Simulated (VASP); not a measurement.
VASP ran on this input.

KPOINTS:
```
Automatic mesh
0
Gamma
7 7 7
0 0 0
```

**INCAR**
```
SYSTEM = GdN
PREC = Accurate
ENCUT = 520
EDIFF = 1E-6
NELM = 100
ALGO = Normal
LREAL = .FALSE.
LASPH = .TRUE.
ISMEAR = 0
SIGMA = 0.05
GGA = PE
LMAXMIX = 6
LWAVE = .FALSE.
LCHARG = .FALSE.
ISIF = 2
IBRION = 2
NSW = 40
EDIFFG = -0.01
```

POSCAR:
```
GdN
1
    0.0000000000     2.4900000000     2.4900000000
    2.4900000000     0.0000000000     2.4900000000
    2.4900000000     2.4900000000     0.0000000000
Gd N
1 1
Selective dynamics
Direct
 -0.0140562249   0.0140562249   0.0341365462 F F F
  0.5000000000   0.5000000000   0.5000000000 F F F
```

POTCAR, in this order: Gd_3 N (PBE.64 set). Program: vasp_std.

Output

standard output:
```
 POSCAR found type information on POSCAR GdN
 POSCAR found :  2 types and       2 ions
 Reading from existing POTCAR
 Reading from existing POTCAR
 LDA part: xc-table for (Slater+PW92), standard interpolation
 POSCAR, INCAR and KPOINTS ok, starting setup
 WAVECAR not read
 entering main loop
       N       E                     dE             d eps       ncg     rms          rms(c)
DAV:   1     0.435578770814E+02    0.43558E+02   -0.68956E+03  2208   0.119E+03
DAV:   2    -0.157241754996E+02   -0.59282E+02   -0.55997E+02  2974   0.237E+02
DAV:   3    -0.184503775836E+02   -0.27262E+01   -0.26711E+01  2895   0.411E+01
DAV:   4    -0.184898079704E+02   -0.39430E-01   -0.39362E-01  2795   0.452E+00
DAV:   5    -0.184904898970E+02   -0.68193E-03   -0.68178E-03  2909   0.483E-01    0.272E+01
DAV:   6    -0.163480391359E+02    0.21425E+01   -0.19266E+01  2551   0.268E+01    0.247E+01
DAV:   7    -0.161572695536E+02    0.19077E+00   -0.14131E+00  2536   0.802E+00    0.169E+01
DAV:   8    -0.161615731336E+02   -0.43036E-02   -0.13765E-01  2416   0.375E+00    0.541E+00
DAV:   9    -0.161552996556E+02    0.62735E-02   -0.26126E-02  2704   0.117E+00    0.468E-01
DAV:  10    -0.161555501686E+02   -0.25051E-03   -0.76806E-04  2869   0.259E-01    0.311E-01
DAV:  11    -0.161555447682E+02    0.54004E-05   -0.13392E-04  2792   0.855E-02    0.232E-02
DAV:  12    -0.161555458272E+02   -0.10590E-05   -0.64045E-06  2750   0.251E-02    0.106E-02
DAV:  13    -0.161555457273E+02    0.99886E-07   -0.13452E-06  1777   0.840E-03
   1 F= -.16155546E+02 E0= -.16155546E+02  d E =-.161555E+02
 curvature:   0.00 expect dE= 0.000E+00 dE for cont linesearch  0.000E+00
 trial: gam= 0.00000 g(F)=  0.000E+00 g(S)=  0.000E+00 ort = 0.000E+00 (trialstep = 0.100E+01)
 search vector abs. value=  0.100E-09
 reached required accuracy - stopping structural energy minimisation
```

### OUTCAR
```
------------------------ aborting loop because EDIFF is reached ----------------------------------------
  FORCE on cell =-STRESS in cart. coord.  units (eV):
  Direction    XX          YY          ZZ          XY          YZ          ZX
  --------------------------------------------------------------------------------------
  Total        0.4547948     -0.0026780     -0.1174046     -0.0175254      0.0000000      0.0000000
  in kB       23.5992435     -0.1389593     -6.0921093     -0.9093912      0.0000000      0.0000000
  external PRESSURE =       5.7893916 kB  Pullay stress =       0.0000000 kB
  volume of cell :       30.88
      direct lattice vectors                 reciprocal lattice vectors
     0.000000000  2.490000000  2.490000000    -0.200803213  0.200803213  0.200803213
     2.490000000  0.000000000  2.490000000     0.200803213 -0.200803213  0.200803213
     2.490000000  2.490000000  0.000000000     0.200803213  0.200803213 -0.200803213
 POSITION                                       TOTAL-FORCE (eV/Angst)
 -----------------------------------------------------------------------------------
      0.12000      2.54000      2.49000        -0.180223     -0.017387      0.000000
      2.49000      2.49000      2.49000         0.180223      0.017387      0.000000
 -----------------------------------------------------------------------------------
    total drift:                               -0.000132     -0.000041     -0.000000
  FREE ENERGIE OF THE ION-ELECTRON SYSTEM (eV)
  ---------------------------------------------------
  free  energy   TOTEN  =       -16.1555457273 eV

  energy  without entropy=      -16.1555457232  energy(sigma->0) =      -16.15554573

 reached required accuracy - stopping structural energy minimisation
```
(Selected blocks of OUTCAR.)

**Question.** Read input and log: which fault does this run have?
(A) ALGO = VeryFast starts from random orbitals with almost no delay (NELMDL = -1)
(B) selective dynamics freezes every atom
(C) ENCUT is too low for a cell relaxation, so Pulay stress biases the volume
(D) NSW is too small for the relaxation to finish

**Answer.** B, selective dynamics freezes every atom. The run ends without an error. Against the sound run, the energy per atom (σ→0) increases by 0.003 eV/atom; the pressure goes up by 0.36 GPa; the largest force rises by 0.173 eV/Å; the band gap increases by 0.10 eV.

To mend it, correct POSCAR.
File POSCAR:
```
GdN
1
    0.0000000000     2.4900000000     2.4900000000
    2.4900000000     0.0000000000     2.4900000000
    2.4900000000     2.4900000000     0.0000000000
Gd N
1 1
Direct
 -0.0140562249   0.0140562249   0.0341365462
  0.5000000000   0.5000000000   0.5000000000
```
The mended run (PBE GGA, plane waves, VASP's PBE PAW potentials (set 64)) converges, and its OSZICAR ends with
```
   5 F= -.16160831E+02 E0= -.16160830E+02  d E =-.528541E-02
```

The compound is GdN in the rock salt structure. The cell was not relaxed at this level, atoms are displaced from their ideal sites. The 4f electrons are frozen in the core of the lanthanide potential, so 4f levels, which can set the real gap, and their magnetism are missing.
